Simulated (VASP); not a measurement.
VASP runs on AlAs (space group F-43m) share one base input (PBE GGA, plane waves, VASP's PBE PAW potentials (set 64)) and change the settings named in each case.

File POSCAR:
```
AlAs
1
    0.0000000000     2.8379000000     2.8379000000
    2.8379000000     0.0000000000     2.8379000000
    2.8379000000     2.8379000000     0.0000000000
Al As
1 1
Direct
  0.0000000000   0.0000000000   0.0000000000
  0.7500000000   0.7500000000   0.7500000000
```

File KPOINTS:
```
Automatic mesh
0
Gamma
5 5 5
0 0 0
```

**INCAR**
```
SYSTEM=AlAs
PREC=Accurate; ENCUT=300; LREAL=.False.
LASPH=.True.
EDIFF=1E-6; NELM=100; ALGO=Normal
LMAXMIX=4
ISMEAR=-1; SIGMA=0.01
GGA=PE
ISIF=2
LWAVE=.False.; LCHARG=.False.
```

POTCAR, in this order: Al As (PBE.64 set). Program: vasp_std.

```
change                        E(σ→0) (eV/atom)
----------------------------  ----------------
base run                               -4.6704
KPOINTS 4×4×4 Γ-centred mesh               ___
ISYM = 0                               -4.6704
NBANDS = 36                            -4.6704
ENCUT = 525                            -4.6724
```

### Question
Fill in the missing entries.

### Answer

- KPOINTS 4×4×4 Γ-centred mesh, E(σ→0) (eV/atom): -4.6301

Energies of different potentials or functionals have different zeros.

The structure comes from a computed database's AlAs entry; how it stands against other phases isn't given here. The cell was not relaxed at this level.
